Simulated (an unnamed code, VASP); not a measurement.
# Cross-check of B3P2H3N between VASP and the unnamed code

One calculation is typed for both programs; each brings its own data sets. How far apart do they land? Of the first pair: The structure shown is frame 46 of the unnamed code's trajectory.

Program: the unnamed code. Level of theory: plane waves, with VASP 6.6.1 beside it; PBEsol. Results are calculated unless marked as measured.

### Step 1. Starting point

The cell holds 36 atoms: 12 B, 4 N, 8 P and 12 H. Its edges and angles: a = 22.090 Å, b = 21.876 Å, c = 10.000 Å, α = 90.0°, β = 90.0°, γ = 90.0°. It derives from BP (h-BP). H-BP (a = 3.21 A), rectangular cell with x along the zigzag direction; hexagon of inner radius 6 A, edges capped with H, 4 of 12 P replaced by N at random; (so at first; earlier steps may have moved the atoms), displaced by a Gaussian of 0.02 A. Vacuum lies along a, b and c.

Structure file:

```xyz
36
Lattice="22.0895 0.0000 0.0000 0.0000 21.8765 0.0000 0.0000 0.0000 10.0000" Properties=species:S:1:pos:R:3
B     6.3866   10.4430    5.1692
B     7.8695    7.3808    4.7492
B     9.4828   10.1037    5.1506
B     7.4523   12.7671    5.0106
B     9.4984   15.6064    4.9066
B    11.3104    7.2152    5.0360
B    12.9902    9.9069    4.9195
B    11.0216   12.8545    4.9377
B    12.8858   15.4407    5.0070
B    13.7781    7.7922    5.0600
B    15.3019    9.9188    5.0086
B    14.1619   13.2123    5.0782
N     6.6264   11.7734    5.1072
N    12.7201    7.0325    5.0262
N    14.1387    9.1654    5.0026
N    13.8770   14.4273    5.0780
P     9.5205    6.4774    4.9963
P     7.8516    9.2375    5.0248
P     9.3539   12.0481    5.0421
P     7.8610   14.7352    4.9979
P    11.1291    9.1523    5.0150
P    12.7201   11.9305    4.9355
P    11.1200   14.7416    5.0099
P    15.7786   11.9515    4.9872
H     5.2293   10.2532    5.2096
H     5.3640   12.3131    5.0299
H     6.9367    6.6446    4.5946
H     9.2600    5.0911    4.9516
H     9.4152   16.8125    4.9791
H     6.9152   15.7224    5.0810
H    13.1823    5.7453    5.1066
H    13.4265   16.5983    4.9823
H    14.6474    7.0143    5.1554
H    16.3054    9.2685    5.0462
H    17.2049   12.2617    5.1067
H    14.8397   15.4000    5.0860
```

### Step 2. The unnamed code: dynamics, PBEsol

The unnamed code runs on its default PAW (the set named soft_2) files.

One frame of this run of dynamics is then solved in both programs, so the motion causes no difference.

input.yaml

```yaml
crystal:
  lattice:
    - [22.08951, 0.0, 0.0]
    - [0.0, 21.87647, 0.0]
    - [0.0, 0.0, 10.0]
  atoms:
    - { symbol: B, position: [0.28154, 0.46315, 0.49957] }
    - { symbol: "N", position: [0.28142, 0.54656, 0.50271] }
    - { symbol: B, position: [0.35594, 0.33718, 0.5002] }
    - { symbol: P, position: [0.42683, 0.29491, 0.50311] }
    - { symbol: B, position: [0.42786, 0.46353, 0.49895] }
    - { symbol: P, position: [0.35513, 0.4207, 0.50007] }
    - { symbol: B, position: [0.35489, 0.59001, 0.49923] }
    - { symbol: P, position: [0.42697, 0.54767, 0.4975] }
    - { symbol: B, position: [0.42719, 0.71769, 0.49917] }
    - { symbol: P, position: [0.35522, 0.67557, 0.50056] }
    - { symbol: B, position: [0.50022, 0.33567, 0.49853] }
    - { symbol: "N", position: [0.5744, 0.29302, 0.50145] }
    - { symbol: B, position: [0.57249, 0.46258, 0.50185] }
    - { symbol: P, position: [0.49869, 0.41997, 0.50181] }
    - { symbol: B, position: [0.49962, 0.59078, 0.49653] }
    - { symbol: P, position: [0.57173, 0.54776, 0.50062] }
    - { symbol: B, position: [0.57373, 0.71745, 0.50192] }
    - { symbol: P, position: [0.50103, 0.6739, 0.50457] }
    - { symbol: B, position: [0.64707, 0.33669, 0.50124] }
    - { symbol: B, position: [0.71816, 0.46276, 0.50327] }
    - { symbol: "N", position: [0.64638, 0.41994, 0.49912] }
    - { symbol: B, position: [0.64557, 0.58941, 0.50466] }
    - { symbol: P, position: [0.71839, 0.54741, 0.50081] }
    - { symbol: "N", position: [0.64544, 0.67466, 0.50065] }
    - { symbol: H, position: [0.23411, 0.43446, 0.50264] }
    - { symbol: H, position: [0.22727, 0.57855, 0.50168] }
    - { symbol: H, position: [0.30855, 0.30904, 0.50321] }
    - { symbol: H, position: [0.42728, 0.22658, 0.50014] }
    - { symbol: H, position: [0.42769, 0.77036, 0.49918] }
    - { symbol: H, position: [0.29789, 0.70749, 0.49668] }
    - { symbol: H, position: [0.5734, 0.22877, 0.50112] }
    - { symbol: H, position: [0.57395, 0.77153, 0.49995] }
    - { symbol: H, position: [0.69081, 0.30915, 0.49949] }
    - { symbol: H, position: [0.76488, 0.4354, 0.49816] }
    - { symbol: H, position: [0.77489, 0.58038, 0.50338] }
    - { symbol: H, position: [0.70068, 0.70695, 0.49913] }
kpoints:
  mp_grid: { grid: [1, 1, 1] }
hamiltonian:
  xc: pbesol
scf:
  occupations: { method: gaussian, width: 0.025 }
output:
  forces: true
md:
  timestep: 0.5
  n_steps: 137
  ensemble: nvt_nose_hoover
  temperature: 300
  initial_velocities: maxwell_boltzmann
  seed: 4895
```

On the command line:

```bash
$ dft run input.yaml --threads 4 --pin off --max-ram 8192MiB --backend cpu --events-out ev --progress --plain --runs-dir out
```

Numbers of over 12 decimals in the logs are rounded to 6 here.

What it wrote:

```text
Warning: md: disabling space-group detection — thermal motion breaks the input geometry's symmetry, so no spatial operation reduces the k-mesh or symmetrises the density; time reversal is kept, so that k and −k are solved as one point where they differ and the mesh holds both, and exact exchange and, on two spinor components, a DFT+U term hold to it where the run has them: on two components no moment then forms, and  [...]
Engine: dft, aarch64-unknown-linux-gnu
Pseudopotentials: kind: paw
Pseudopotential: B, paw, valence charge 3, recommended cutoff 420 eV (normal), B.paw
Pseudopotential: N, paw, valence charge 5, recommended cutoff 420 eV (normal), N.paw
Pseudopotential: P, paw, valence charge 5, recommended cutoff 420 eV (normal), P.paw
Pseudopotential: H, paw, valence charge 1, recommended cutoff 420 eV (normal), H.paw
Functional definition: PBEsol
  exchange = pbesol_x
  correlation = pbesol_c
Crystal: 36 atoms, lattice volume = 4832.405 Å³
Basis set: ecut = 420 eV, 94457 PW (Γ), exchange–correlation on 300×300×144 points (8 copies of the dense FFT grid, shifted against one another)
Bands: 90, of which v1, the nominal top of the filled ones, is band 54 counted from 1 (53 counted from 0)
Symmetry: 1 space group operations
k-points: 1
Non-local potential: B, projectors of the file, l = 0: 2, l = 1: 2, l = 2: 1
Non-local potential: N, projectors of the file, l = 0: 2, l = 1: 2, l = 2: 1
Non-local potential: P, projectors of the file, l = 0: 2, l = 1: 2, l = 2: 2
Non-local potential: H, projectors of the file, l = 0: 2, l = 1: 1
PAW form: soft (Blöchl's): semilocal exchange-correlation on the pseudo side does not see the compensation charge
PAW frozen core: B, regenerated for the run's functional, and the local potential with it (the file was generated under x = pbe(κ = 0.804, μ = 0.219515), c = pbe(β = 0.066725))
PAW frozen core: N, regenerated for the run's functional, and the local potential with it (the file was generated under x = pbe(κ = 0.804, μ = 0.219515), c = pbe(β = 0.066725))
PAW frozen core: P, regenerated for the run's functional, and the local potential with it (the file was generated under x = pbe(κ = 0.804, μ = 0.219515), c = pbe(β = 0.066725))
PAW one-centre angular grid: B, 110 points (default); XC on 64 Gauss nodes
PAW one-centre angular grid: N, 110 points (default); XC on 64 Gauss nodes
PAW one-centre angular grid: P, 110 points (default); XC on 64 Gauss nodes
PAW one-centre angular grid: H, 110 points (default); XC on 64 Gauss nodes
Initial density: superposition of atomic densities (neutral atoms: chi_scale 0, normalization atom), corrected by the library's trained network
Initial wavefunctions: pseudopotential atomic-orbital guess
Functional: x = pbesol(κ = 0.804, μ = 0.123457), c = pbesol(β = 0.046)
SCF iter   1: F=—  HF=-9439.670221 eV  |F-HF|=—  |Δ(HF+E_count)|=         —  Δρ=3.34e-3  dr2=7.30e-1  ethr=1.77e-3  ⟨swp⟩=10.0  Hψ=588  notcnv=0  defer=17
preconditioner: auto → Resta (q_TF=auto, 1.448 Å⁻¹)  ε∞=1.3  [insulator: Δε(μ)=1.956 eV  Ē_g=9.674 eV  σ=0.025 eV  W_gap=1.00  n_scr=260 (ndim 8)  ℏωp=5.6 eV  f_vac=0.831  D(μ)=0.00/eV (n_scr^D=0)  ε∞_Penn≈1.3  vacuum switching on, ρ_ref=6.8e-3 e/Å³]
SCF iter   2: F=—  HF=-9439.781499 eV  |F-HF|=—  |Δ(HF+E_count)|=   1.11e-1  Δρ=3.96e-3  dr2=1.21e0  ethr=6.76e-4  ⟨swp⟩=4.0  Hψ=175  notcnv=0  defer=28
SCF iter   3: F=—  HF=-9439.579093 eV  |F-HF|=—  |Δ(HF+E_count)|=   2.02e-1  Δρ=7.91e-4  dr2=2.73e-2  ethr=6.76e-4  ⟨swp⟩=3.0  Hψ=101  notcnv=0  defer=28
SCF iter   4: F=—  HF=-9439.590224 eV  |F-HF|=—  |Δ(HF+E_count)|=   1.11e-2  Δρ=2.71e-4  dr2=5.12e-3  ethr=2.53e-5  ⟨swp⟩=3.0  Hψ=151  notcnv=0  defer=28
SCF iter   5: F=—  HF=-9439.591842 eV  |F-HF|=—  |Δ(HF+E_count)|=   1.62e-3  Δρ=1.10e-4  dr2=8.63e-4  ethr=4.74e-6  ⟨swp⟩=2.0  Hψ=114  notcnv=0  defer=28
SCF iter   6: F=—  HF=-9439.591989 eV  |F-HF|=—  |Δ(HF+E_count)|=   1.46e-4  Δρ=5.47e-5  dr2=1.57e-4  ethr=7.99e-7  ⟨swp⟩=2.0  Hψ=114  notcnv=0  defer=28
SCF iter   7: F=—  HF=-9439.592128 eV  |F-HF|=—  |Δ(HF+E_count)|=   1.40e-4  Δρ=2.97e-5  dr2=4.61e-5  ethr=1.45e-7  ⟨swp⟩=2.0  Hψ=114  notcnv=0  defer=28
SCF iter   8: F=—  HF=-9439.592248 eV  |F-HF|=—  |Δ(HF+E_count)|=   1.20e-4  Δρ=8.63e-6  dr2=4.40e-6  ethr=4.27e-8  ⟨swp⟩=3.0  Hψ=145  notcnv=0  defer=28
SCF iter   9: F=—  HF=-9439.592367 eV  |F-HF|=—  |Δ(HF+E_count)|=   1.18e-4  Δρ=4.32e-6  dr2=9.92e-7  ethr=4.07e-9  ⟨swp⟩=2.0  Hψ=92  notcnv=0  defer=28
[...]
md step   127: t =    63.50 fs  T =  1445.0 K  F+E_penalty+E_count = -9451.81077804 eV  E_kin = 6.537468 eV  conserved = -9438.31785848 eV  (6 SCF iters)
[... from here on, the SCF cycles and remarks between the steps are left out ...]
md step   128: t =    64.00 fs  T =  1433.5 K  F+E_penalty+E_count = -9451.79875852 eV  E_kin = 6.485480 eV  conserved = -9438.30304602 eV  (6 SCF iters)
md step   129: t =    64.50 fs  T =  1364.0 K  F+E_penalty+E_count = -9451.52451417 eV  E_kin = 6.170839 eV  conserved = -9438.29015556 eV  (5 SCF iters)
md step   130: t =    65.00 fs  T =  1274.2 K  F+E_penalty+E_count = -9451.16042047 eV  E_kin = 5.764524 eV  conserved = -9438.28213577 eV  (9 SCF iters)
md step   131: t =    65.50 fs  T =  1189.8 K  F+E_penalty+E_count = -9450.82108664 eV  E_kin = 5.382742 eV  conserved = -9438.27774159 eV  (6 SCF iters)
md step   132: t =    66.00 fs  T =  1125.5 K  F+E_penalty+E_count = -9450.57156049 eV  E_kin = 5.091735 eV  conserved = -9438.27534741 eV  (5 SCF iters)
md step   133: t =    66.50 fs  T =  1089.2 K  F+E_penalty+E_count = -9450.44774639 eV  E_kin = 4.927530 eV  conserved = -9438.27394739 eV  (4 SCF iters)
md step   134: t =    67.00 fs  T =  1085.4 K  F+E_penalty+E_count = -9450.47046965 eV  E_kin = 4.910245 eV  conserved = -9438.27311565 eV  (5 SCF iters)
md step   135: t =    67.50 fs  T =  1116.3 K  F+E_penalty+E_count = -9450.65161297 eV  E_kin = 5.050449 eV  conserved = -9438.27289121 eV  (5 SCF iters)
md step   136: t =    68.00 fs  T =  1182.3 K  F+E_penalty+E_count = -9450.99350309 eV  E_kin = 5.348626 eV  conserved = -9438.27378688 eV  (4 SCF iters)
md step   137: t =    68.50 fs  T =  1279.3 K  F+E_penalty+E_count = -9451.48146031 eV  E_kin = 5.787684 eV  conserved = -9438.27692907 eV  (9 SCF iters)
NSCF: frozen V_eff on 1 k-points
the band table was solved once a step of the walk had ended and its energy, with any forces and stress, was formed, with the checks that follow a solve (696 applications of the Hamiltonian). They found nothing against the state; the energy, forces and stress were not computed again (output.eigenvalues in the input reference)
SCF converged after 9 iterations
Free energy (F): -9451.481460 eV
Harris-Foulkes:  -9451.481460 eV  (|F-HF|=3.74e-9)
Internal energy: -9451.481460 eV  (E = F + TS)
E sigma→0 (E₀):  -9451.481460 eV
Fermi energy:    -3.366511 eV
--- Per-component energies (eV) ---
  E_band       = -1123.069417
  E_kinetic    = 1804.573798
  E_local      = -23340.223344  (includes V_loc(G=0)·N_el)
  E_nonlocal   = 623.036822
  E_hartree    = 10661.555488
  E_xc         = -1193.956123
  E_vxc        = -1353.875002  (∫ρ·V_xc dr)
  E_paw        = -5837.042398  (= ΣΔE_a)
  E_vpaw       = -179.683018  (= ΣTr[D̂ρ^β])
  E_aug_tail   = -0.013294  (compensation charges beyond the density's cutoff)
  E_ewald      = 7829.929895
  E_core_change = 0.657695  (= ΣΔE_core)
  E_smearing   = -0.000000  (= −TS)
  E_closure    = -0.000000  (closes the sum)
  Σ components = -9451.481460   (vs F -9451.481460, Δ=0.00e0)
--- Forces (eV/Å), atoms counted from 1 ---
  atom   1  B     -2.09221730     1.24224413     0.04661863
  atom   2  N     -1.93392555    -0.99903463    -1.48976918
  atom   3  B      0.80558479    -0.14619243     0.58014359
  atom   4  P     -2.51022015    -1.27526817    -1.12814510
  atom   5  B      0.83467033    -2.53052251    -0.19494233
  atom   6  P     -2.05439234    -0.44452242     0.00900919
  atom   7  B     -3.62054728    -2.05787652     0.29445863
  atom   8  P     -3.25713359     3.15661525     0.64162091
  atom   9  B     -0.58208196    -0.60410657     0.35485806
  atom  10  P      2.13310942     2.58181407    -0.13089444
  atom  11  B     -0.69514891     2.05282883    -0.18676001
  atom  12  N     -1.59255446    -7.52338564     1.26120184
  atom  13  B     -2.14036600     0.31350221    -0.16803255
  atom  14  P      3.58658391    -3.01318745    -0.03654382
  atom  15  B      1.12331102    -1.17472779    -0.03716397
  atom  16  P      3.25662007    -2.13265713    -0.04073264
  atom  17  B      1.03275567     0.70283794    -0.54393888
  atom  18  P      1.05140973     3.19971482     0.12935514
  atom  19  B      6.78373209     5.87883831    -0.42188768
  atom  20  B     -4.19418413     0.82092197    -0.72976744
  atom  21  N      3.13230416     0.51548397     0.66567830
  atom  22  B     -1.20746405     2.25219765     0.27563676
  atom  23  P      2.68523823    -3.50455054     0.23319675
  atom  24  N      0.70741179     3.95464879     0.43947718
[...]
atom  29  H     -0.04997137    -0.20840508    -0.18847170
  atom  30  H     -0.75232070    -0.46861539     0.08045469
  atom  31  H     -2.39194466     3.99358379    -1.25285403
  atom  32  H      0.26703519    -1.97643675     0.35330610
  atom  33  H     -1.50972514    -1.02855232     0.18159143
  atom  34  H      0.38935198     0.52302842     0.04783616
  atom  35  H     -0.66924425     0.31712775    -0.26407389
  atom  36  H     -3.22269810    -3.18620900    -0.52308683
  max |Σ_I F_I| component: 4.11e-5 eV/Å
--- Band table (eV) ---
  k-point 0: bands = [... 50 lower, -5.3174, -5.0400, -4.6348, -4.4038, -2.3292, -2.1805, -1.9013, -1.7180, ... 32 higher]
--- MD trajectory: 137 steps, t = 0.0 → 68.5 fs ---
  final state: T = 1279.3 K   F+E_penalty+E_count = -9451.48146031 eV   E_kin = 5.787684 eV
  conserved energy: peak-to-peak 1.128e-1 eV (3.132e-3 eV/atom) over 68.5 fs
```

Run time: 19 min. Hardware: 4 threads of Arm Neoverse V1, shared host.

### Step 3. VASP: single point, PBEsol, pair 1

The same cell, functional, mesh and smearing now go to VASP, with its own data sets.

Lines of VASP's logs that name or quote its potential files are left out.

INCAR

```
SYSTEM = B3P2H3N
PREC = Accurate
ENCUT = 520
EDIFF = 1E-06
NELM = 120
ISMEAR = 0
SIGMA = 0.025
LREAL = Auto
ALGO = Normal
GGA = PS
NBANDS = 80
LORBIT = 11
LWAVE = .FALSE.
LCHARG = .FALSE.
ISIF = 2
LASPH = .TRUE.
GGA_COMPAT = .FALSE.
EFERMI = MIDGAP
```

POSCAR

```
B3P2H3N
1.0
   22.0895100000      0.0000000000      0.0000000000
    0.0000000000     21.8764700000      0.0000000000
    0.0000000000      0.0000000000     10.0000000000
B N P H
12 4 8 12
Direct
    0.2891236610      0.4773622070      0.5169200000
    0.3562550731      0.3373853277      0.4749200000
    0.4292897398      0.4618523921      0.5150600000
    0.3373682802      0.5835996392      0.5010600000
    0.4299959574      0.7133874889      0.4906600000
    0.5120258439      0.3298155507      0.5036000000
    0.5880709894      0.4528564252      0.4919500000
    0.4989517649      0.5875947993      0.4937700000
    0.5833447641      0.7058131408      0.5007000000
    0.6237395035      0.3561909211      0.5060000000
    0.6927224732      0.4534003886      0.5008600000
    0.6411142665      0.6039502717      0.5078200000
    0.2999794925      0.5381764060      0.5107200000
    0.5758434660      0.3214641119      0.5026200000
    0.6400639942      0.4189615601      0.5002600000
    0.6282167418      0.6594893966      0.5078000000
    0.4309964322      0.2960898171      0.4996300000
    0.3554447337      0.4222573386      0.5024800000
    0.4234543908      0.5507332764      0.5042100000
    0.3558702751      0.6735638794      0.4997900000
    0.5038183282      0.4183627432      0.5015000000
    0.5758434660      0.5453576377      0.4935500000
    0.5034063680      0.6738564311      0.5009900000
    0.7143028523      0.5463175732      0.4987200000
    0.2367322770      0.4686862186      0.5209600000
    0.2428301941      0.5628467481      0.5029900000
    0.3140268843      0.3037327320      0.4594600000
    0.4192035043      0.2327203612      0.4951600000
    0.4262294637      0.7685197840      0.4979100000
    0.3130535716      0.7186899897      0.5081000000
    0.5967674249      0.2626246373      0.5106600000
    0.6078224460      0.7587284420      0.4982300000
    0.6630930247      0.3206321678      0.5155400000
    0.7381512763      0.4236743862      0.5046200000
    0.7788719623      0.5604971917      0.5106700000
    0.6717985143      0.7039526944      0.5086000000
```

KPOINTS

```
Automatic mesh
0
Gamma
1 1 1
0 0 0
```

The projector-augmented-wave data sets are B, N, P and H (PBE family, release 64).

On the command line:

```bash
$ mpirun -np 4 vasp_gam
```

What it wrote:

```text
[banner, memory and clock lines left out]
running    4 mpi-ranks, on    1 nodes
[...]
|                                                                             |
|               ----> ADVICE to this user running VASP <----                  |
|                                                                             |
|     You enforced a specific xc type in the INCAR file but a different       |
|     [... a line on the potential file left out ...]
|     I HOPE YOU KNOW WHAT YOU ARE DOING!                                     |
|                                                                             |

 LDA part: xc-table for (Slater+PW92), standard interpolation
 POSCAR, INCAR and KPOINTS ok, starting setup
[...]
entering main loop
       N       E                     dE             d eps       ncg     rms          rms(c)
DAV:   1     0.105357728512E+04    0.10536E+04   -0.29025E+04   168   0.874E+02
DAV:   2     0.117311228098E+03   -0.93627E+03   -0.86392E+03   272   0.160E+02
DAV:   3    -0.189734395552E+03   -0.30705E+03   -0.30468E+03   208   0.109E+02
DAV:   4    -0.217245842682E+03   -0.27511E+02   -0.27196E+02   200   0.435E+01
[...]
DAV:  28    -0.199086882184E+03   -0.15487E-05    0.46925E-08   160   0.726E-04    0.178E-04
DAV:  29    -0.199086883215E+03   -0.10311E-05    0.52933E-08   152   0.408E-04    0.969E-05
DAV:  30    -0.199086883996E+03   -0.78082E-06    0.69330E-08   152   0.274E-04
   1 F= -.19908688E+03 E0= -.19908688E+03  d E =0.000000E+00
```

From OUTCAR (step 3):

```text
  Total      -10.7987655    -11.9142535     -0.5969863      1.8196163     -0.4861212     -0.1377700
  in kB       -3.5803160     -3.9501546     -0.1979300      0.6032913     -0.1611728     -0.0456775
  external PRESSURE =      -2.5761335 kB  Pullay stress =       0.0000000 kB

 POSITION                                       TOTAL-FORCE (eV/Angst)
 -----------------------------------------------------------------------------------
      6.38660     10.44300      5.16920         0.072924     -2.873984     -0.363237
      7.86950      7.38080      4.74920         1.079841      0.220360      0.661717
      9.48280     10.10370      5.15060         0.613082      1.063808     -0.605634
      7.45230     12.76710      5.01060         7.081799      4.789514     -0.185950
      9.49840     15.60640      4.90660        -0.253582     -0.184222      0.357305
     11.31040      7.21520      5.03600        -2.038426      2.009636     -0.223693
     12.99020      9.90690      4.91950        -5.137817      3.670628      0.337673
     11.02160     12.85450      4.93770         0.855641     -0.025583      0.213719
     12.88580     15.44070      5.00700        -0.511138      0.869315     -0.025964
     13.77810      7.79220      5.06000         6.507159      0.239329      0.278771
     15.30190      9.91880      5.00860         3.560939      1.958171      0.250214
     14.16190     13.21230      5.07820         2.634665    -10.455015     -0.347580
      6.62640     11.77340      5.10720        -8.043489      2.080470     -0.105362
     12.72010      7.03250      5.02620        -4.026021     -8.359541      0.256456
[...]
-----------------------------------------------------------------------------------
    total drift:                               -0.005941      0.005086     -0.001677

  FREE ENERGIE OF THE ION-ELECTRON SYSTEM (eV)
  ---------------------------------------------------
  free  energy   TOTEN  =      -199.0868839956 eV

  energy  without entropy=     -199.0868839956  energy(sigma->0) =     -199.08688400

[... 3 further parts left out ...]
[key lines of the parts left out:]
E-fermi :  -3.4072
```

(Part 1 of 2 ends here.)

[Lines on the potential files, build, host, timing and source positions are cut from VASP's logs without a mark.]

[Logs are printed without paths, hosts, clocks, repeated set-up lines and the standing remarks that a program may print on its own settings, such as how far it seeks lower states.]

[Hosts, paths, dates, database ids (printed as entryN), source tags and the programs' standing remarks are cut or masked in the printed files.]

[VASP runs that did not converge can be left out without a line of their own.]
